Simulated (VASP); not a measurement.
# AlZnF4 (P2/m) in VASP: further runs

Runs on AlZnF4. Level: PBE. Tasks: single point.

All numbers are computed with VASP 6.6.1; they aren't measurements. Logs are shortened: lines on timing, memory, paths and dates and some standing lists are left out, and cuts for length are marked.

## Step 1: The structure

The structure is monoclinic, space group P2/m (No. 10). Conventional cell: a = 4.056 Å, b = 2.648 Å, c = 4.265 Å, α = 90.00°, β = 92.60°, γ = 90.00°. Al (site symmetry 2/m) has 6 F at 1.81 to 1.84 Å as nearest neighbours. Zn (site symmetry 2/m) is surrounded by 6 F at 1.68 to 1.78 Å. F (site symmetry m) has 2 Zn at 1.68 Å and 1 Al at 1.84 Å as nearest neighbours. F (site symmetry m) has 1 Zn at 1.78 Å and 2 Al at 1.81 Å as nearest neighbours.

The cell was built by a generator and needn't be a form met in nature.

## Step 2: Single point, PBE

Input file INCAR:

```
PREC = Accurate
ENCUT = 520
EDIFF = 1E-6
ISMEAR = -1
SIGMA = 0.0258
LREAL = False
LASPH = True
NELM = 60
ALGO = Normal
ISIF = 2
LWAVE = False
LCHARG = False
GGA = PE
NBANDS = 30
```

Input file KPOINTS:

```
regular mesh
0
Gamma
  5 7 4
```

Input file POSCAR:

```
AlZnF4
1.0
    4.0561610000      0.0000000000      0.0000000000
    0.0000000000      2.6484470000      0.0000000000
    0.1934970000      0.0000000000      4.2610300000
Al Zn F
1 1 4
Direct
    0.0000000000      0.0000000000      0.0000000000
    0.5000000000      0.5000000000      0.5000000000
    0.6900000000      0.0000000000      0.3300000000
    0.3100000000      0.0000000000      0.6700000000
    0.7740000000      0.5000000000      0.8140000000
    0.2260000000      0.5000000000      0.1860000000
```

Potentials or basis: VASP PAW PBE potentials, release 64 (Al, Zn, F).

Started as:

```console
$ cat potpaw_PBE.64/Al/POTCAR potpaw_PBE.64/Zn/POTCAR potpaw_PBE.64/F/POTCAR > POTCAR
$ mpirun -np 1 vasp_std > vasp.out
```

OUTCAR:

```text
PREC = Accurate
   ENCUT = 520
   EDIFF = 1E-6
   ISMEAR = -1
   LREAL = False
   LASPH = True
   NELM = 60
   ISIF = 2
   GGA = PE

 ion  position               nearest neighbor table
   1  0.000  0.000  0.000-   5 1.81   6 1.81   5 1.81   6 1.81   3 1.84   4 1.84   2 3.17   2 3.17
                             2 3.17   2 3.17
   2  0.500  0.500  0.500-   3 1.68   4 1.68   3 1.68   4 1.68   5 1.78   6 1.78   1 3.17   1 3.17
                             1 3.17   1 3.17
   3  0.690  0.000  0.330-   2 1.68   2 1.68   1 1.84
   4  0.310  0.000  0.670-   2 1.68   2 1.68   1 1.84
   5  0.774  0.500  0.814-   2 1.78   1 1.81   1 1.81
   6  0.226  0.500  0.186-   2 1.78   1 1.81   1 1.81

  LATTYP: Found a simple monoclinic cell.
 ALAT       =     4.0561610000
 B/A-ratio  =     0.6529442495
 C/A-ratio  =     1.0515906960
 COS(beta)  =    -0.0453641018

  Lattice vectors:

 A1 = (   4.0561610000,   0.0000000000,   0.0000000000)
 A2 = (   0.0000000000,  -2.6484470000,   0.0000000000)
 A3 = (  -0.1934970000,   0.0000000000,  -4.2610300000)

Analysis of symmetry for initial positions (statically):
=====================================================================
 Subroutine PRICEL returns:
 Original cell was already a primitive cell.

 Routine SETGRP: Setting up the symmetry group for a
 simple monoclinic supercell.

 Subroutine GETGRP returns: Found  4 space group operations
 (whereof  4 operations were pure point group operations)
 out of a pool of  4 trial point group operations.

The static configuration has the point symmetry C_2h.

Analysis of symmetry for dynamics (positions and initial velocities):
=====================================================================
 Subroutine PRICEL returns:
 Original cell was already a primitive cell.

 Routine SETGRP: Setting up the symmetry group for a
 simple monoclinic supercell.

 Subroutine GETGRP returns: Found  4 space group operations
 (whereof  4 operations were pure point group operations)
 out of a pool of  4 trial point group operations.

The dynamic configuration has the point symmetry C_2h.

 Subroutine INISYM returns: Found  4 space group operations
 (whereof  4 operations are pure point group operations),
 and found     1 'primitive' translations

----------------------------------------------------------------------------------------

                                     Primitive cell

[... 100 lines left out ...]
   EDIFFG = 0.1E-04   stopping-criterion for IOM
   NSW    =      0    number of steps for IOM
   IBRION =     -1    ionic relax: 0-MD 1-quasi-New 2-CG
   NFREE  =      0    steps in history (QN), initial steepest desc. (CG)
   ISIF   =      2    stress and relaxation
   ISYM   =      2    0-nonsym 1-usesym 2-fastsym
   POTIM  = 0.5000    time-step for ionic-motion
   TEBEG  =    0.0;   TEEND  =   0.0 temperature during run
   PSTRESS=    0.0 pullay stress
   NELECT =      43.0000    total number of electrons
   NUPDOWN=      -1.0000    fix difference up-down
   EMIN   =  10.00;   EMAX   =-10.00  energy-range for DOS
   EFERMI =   0.00;   METHOD = LEGACY
   ISMEAR =    -1;   SIGMA  =   0.03  broadening in eV -4-tet -1-fermi 0-gaus
   EFERMI_NEDOS =   21; number of points for ismear=-14 and -15
   IALGO  =     38    algorithm
   IMIX   =      4    mixing-type and parameters
     AMIX     =   0.40;   BMIX     =  1.00
     AMIX_MAG =   1.60;   BMIX_MAG =  1.00
  volume/ion in A,a.u.               =       7.63        51.48
  Fermi-wavevector in a.u.,A,eV,Ry     =   1.603334  3.029862 34.976217  2.570679
  Thomas-Fermi vector in A             =   2.700013
   LORBIT       =      0    0 simple, 1 ext, 2 COOP (PROOUT), +10 PAW based schemes
   GGA     = PE    functional components
   LHFCALC =     F    Hartree Fock is set to
   AEXX    =    0.0000 exact exchange contribution
   IVDW    =     0    specifies the selected vdW correction
   LEPSILON=     F    determine dielectric tensor
   LRPA    =     F    only Hartree local field effects (RPA)
 non-spin polarized calculation
  energy-cutoff  :      520.00
  volume of cell :       45.77
 maximum number of plane-waves:      1248
 NGX is ok and might be reduce to    30
   NGX = 15   NGY =  9   NGZ = 15

 number of electron      43.0000006 magnetization

 Free energy of the ion-electron system (eV)
  ---------------------------------------------------
  ext. energy  EPLUGINS =         0.00000000
  ---------------------------------------------------
  free energy    TOTEN  =       -16.19376079 eV

  energy without entropy =      -16.19317989  energy(sigma->0) =      -16.19347034

 E-fermi :  13.6002     XC(G=0): -12.4145

 val. band max:       13.5987601813   @ k =   0.4000   0.0000   0.5000
 cond. band min:      13.7803277360   @ k =  -0.2000   0.2857   0.2500
 fundamental gap:      0.1815675547
 Fermi energy:        13.6001961164

 k-point     1 :       0.0000    0.0000    0.0000
  band No.  band energies     occupation
      1     -20.9805      2.00000
      2     -19.0057      2.00000
      3     -18.9541      2.00000
      4     -18.7007      2.00000
      5      -5.2095      2.00000
      6      -2.8500      2.00000
[... 781 lines left out ...]
     29      21.2707      0.00000
     30      22.3305      0.00000

 [... further k-points ...]

------------------------ aborting loop because EDIFF is reached ----------------------------------------

  FORCE on cell =-STRESS in cart. coord.  units (eV):
  Direction    XX          YY          ZZ          XY          YZ          ZX
  --------------------------------------------------------------------------------------
  -------------------------------------------------------------------------------------
  Total       37.6347453     55.1280242     38.6213323      0.0000000      0.0000000     -0.9591630
  in kB     1317.2812205   1929.5762570   1351.8134729      0.0000000      0.0000000    -33.5723660
  external PRESSURE =    1532.8903168 kB  Pullay stress =       0.0000000 kB

 VOLUME and BASIS-vectors are now :
 -----------------------------------------------------------------------------
  energy-cutoff  :      520.00
  volume of cell :       45.77
      direct lattice vectors                 reciprocal lattice vectors
     4.056161000  0.000000000  0.000000000     0.246538537  0.000000000 -0.011195525
     0.000000000  2.648447000  0.000000000     0.000000000  0.377579767  0.000000000
     0.193497000  0.000000000  4.261030000     0.000000000  0.000000000  0.234685041

 POSITION                                       TOTAL-FORCE (eV/Angst)
 -----------------------------------------------------------------------------------
      0.00000      0.00000      0.00000        -0.000000     -0.000000     -0.000000
      2.12483      1.32422      2.13051         0.000000     -0.000000     -0.000000
      2.86261      0.00000      1.40614         7.296069      0.000000     -6.734977
      1.38705      0.00000      2.85489        -7.296069     -0.000000      6.734977
      3.29698      1.32422      3.46848         1.793876     -0.000000      2.414212
      0.95268      1.32422      0.79255        -1.793876      0.000000     -2.414212
 -----------------------------------------------------------------------------------
    total drift:                               -0.000000     -0.000000     -0.000000

  FREE ENERGIE OF THE ION-ELECTRON SYSTEM (eV)
  ---------------------------------------------------
  free  energy   TOTEN  =       -16.1937607883 eV

  energy  without entropy=      -16.1931798909  energy(sigma->0) =      -16.19347034
```

OSZICAR:

```text
N       E                     dE             d eps       ncg     rms          rms(c)
DAV:   1     0.429078429175E+03    0.42908E+03   -0.22887E+04  2752   0.184E+03
DAV:   2     0.163709889394E+02   -0.41271E+03   -0.39385E+03  2826   0.468E+02
DAV:   3    -0.184311698568E+02   -0.34802E+02   -0.34463E+02  3106   0.138E+02
DAV:   4    -0.189824077472E+02   -0.55124E+00   -0.55056E+00  3056   0.174E+01
DAV:   5    -0.189893863682E+02   -0.69786E-02   -0.69778E-02  3078   0.196E+00    0.341E+01
DAV:   6    -0.162443700668E+02    0.27450E+01   -0.63436E+00  3884   0.262E+01    0.213E+01
DAV:   7    -0.162025282371E+02    0.41842E-01   -0.11425E+00  2910   0.814E+00    0.776E+00
DAV:   8    -0.161964823198E+02    0.60459E-02   -0.13892E-01  3174   0.431E+00    0.572E-01
DAV:   9    -0.161937260437E+02    0.27563E-02   -0.14686E-02  3688   0.321E+00    0.176E-01
DAV:  10    -0.161937800515E+02   -0.54008E-04   -0.24255E-03  3156   0.388E-01    0.765E-02
DAV:  11    -0.161937531802E+02    0.26871E-04   -0.26488E-04  3962   0.340E-01    0.287E-02
DAV:  12    -0.161937602794E+02   -0.70992E-05   -0.65986E-05  3944   0.765E-02    0.923E-03
DAV:  13    -0.161937607883E+02   -0.50884E-06   -0.26982E-06  2672   0.268E-02
   1 F= -.16193761E+02 E0= -.16193470E+02  d E =-.580897E-03
```

stdout:

```text
POSCAR found type information on POSCAR AlZnF
 POSCAR found :  3 types and       6 ions
 scaLAPACK will be used
 LDA part: xc-table for (Slater+PW92), standard interpolation
 POSCAR, INCAR and KPOINTS ok, starting setup
 FFT: planning ... GRIDC
 FFT: planning ... GRID_SOFT
 FFT: planning ... GRID
 WAVECAR not read
 entering main loop
```

Wall time 22 s (1 thread of Intel Xeon 6975P-C (Granite Rapids), shared host); peak memory 0.18 GiB.

What came out:

* Free energy: -16.1938 eV
* Pressure: 153.3 GPa
* Largest force: 9.929 eV/Å
* Band gap on the k mesh: none (metal or under the smearing width)

Forces on the atoms (eV/Å):
```
Al   0.000  0.000  0.000
Zn   0.000  0.000  0.000
F    7.296  0.000 -6.735
F   -7.296  0.000  6.735
F    1.794  0.000  2.414
F   -1.794  0.000 -2.414
```

Caveat: the k mesh is coarse (spacing up to 0.37 Å⁻¹), so the values aren't converged; the pressure on the cell as given is tens of GPa; an odd number of electrons without spin polarisation forces a metal; a magnetic or distorted state may lie lower.

## Step 3: Single point, PBE

Input file INCAR:

```
ALGO = Normal ; EDIFF = 1E-7
ENCUT = 520 ; GGA = PE
ISIF = 2 ; ISMEAR = -1
LASPH = T ; LCHARG = T
LELF = T ; LREAL = F
LVHAR = T ; LWAVE = F
NBANDS = 30 ; NELM = 80
PREC = Accurate ; SIGMA = 0.0258
```

Input file KPOINTS:

```
k-points
0
Gamma
  5 7 4
```

POSCAR is that of step 2.

Potentials or basis: VASP PAW PBE potentials, release 64 (Al, Zn, F).

Started as:

```console
$ cat potpaw_PBE.64/Al/POTCAR potpaw_PBE.64/Zn/POTCAR potpaw_PBE.64/F/POTCAR > POTCAR
$ mpirun -np 1 vasp_std > vasp.out
```

Wall time 24 s (1 thread of Intel Xeon 6975P-C (Granite Rapids), shared host); peak memory 0.18 GiB.

The run converged. Its results:

```yaml
Free_energy: -16.1938 eV
Pressure: 153.3 GPa
Largest_force: 9.929 eV/Å
Band_gap_on_the_k_mesh: none (metal or under the smearing width)
```

Forces in eV/Å, atoms in the order of the input:
```
Al   0.000  0.000  0.000
Zn   0.000  0.000  0.000
F    7.296  0.000 -6.735
F   -7.296  0.000  6.735
F    1.794  0.000  2.414
F   -1.794  0.000 -2.414
```

Stress tensor (GPa, compression positive):
```
131.73   0.00  -3.36
  0.00 192.95   0.00
 -3.36   0.00 135.18
```

Levels at points of the mesh, in eV from the Fermi level:
| k point | band 19 | band 20 | band 21 | band 22 | band 23 | band 24 | band 25 | band 26 |
| --- | --- | --- | --- | --- | --- | --- | --- | --- |
| (0.00, 0.00, 0.00) | -10.13 | -8.37 | -6.98 | -3.31 | 1.60 | 1.95 | 2.98 | 4.28 |
| (0.00, 0.00, 0.50) | -10.02 | -8.20 | -6.96 | -0.98 | -0.09 | 3.01 | 3.60 | 4.83 |

Caveat: the k mesh is coarse (spacing up to 0.37 Å⁻¹), so the values aren't converged; the pressure on the cell as given is tens of GPa; an odd number of electrons without spin polarisation forces a metal; a magnetic or distorted state may lie lower.

## Step 4: Single point, PBE

Input file INCAR:

```
PREC = Accurate
ENCUT = 520
EDIFF = 1E-6
ISMEAR = 0
SIGMA = 0.05
LREAL = False
LASPH = True
NELM = 100
ALGO = Normal
ISIF = 2
LWAVE = False
LCHARG = True
GGA = PE
LELF = True
LVHAR = True
NBANDS = 30
```

Input file KPOINTS:

```
Automatic mesh
0
Gamma
  5 7 4
```

POSCAR is that of step 3.

Started as:

```console
$ cat potpaw_PBE.64/Al/POTCAR potpaw_PBE.64/Zn/POTCAR potpaw_PBE.64/F/POTCAR > POTCAR
$ mpirun -np 1 vasp_std > vasp.out
```

It took 22 s on 1 thread of Intel Xeon 6975P-C (Granite Rapids), shared host; peak memory 0.18 GiB.

The run converged. Its results:

* Free energy: -16.1936 eV
* Pressure: 153.3 GPa
* Largest force: 9.930 eV/Å
* Band gap on the k mesh: none (metal or under the smearing width)

Forces on the atoms (eV/Å):
```
Al   0.000  0.000  0.000
Zn   0.000  0.000  0.000
F    7.296  0.000 -6.736
F   -7.296  0.000  6.736
F    1.794  0.000  2.415
F   -1.794  0.000 -2.415
```

Stress tensor (GPa, compression positive):
```
131.72   0.00  -3.36
  0.00 192.96   0.00
 -3.36   0.00 135.18
```

Levels at points of the mesh, in eV from the Fermi level:
```tsv
k point	band 19	band 20	band 21	band 22	band 23	band 24	band 25	band 26
(0.00, 0.00, 0.00)	-10.13	-8.37	-6.98	-3.31	1.61	1.95	2.98	4.28
(0.00, 0.00, 0.50)	-10.01	-8.20	-6.95	-0.98	-0.09	3.02	3.60	4.83
```

Caveat: the k mesh is coarse (spacing up to 0.37 Å⁻¹), so the values aren't converged; the pressure on the cell as given is tens of GPa; an odd number of electrons without spin polarisation forces a metal; a magnetic or distorted state may lie lower.
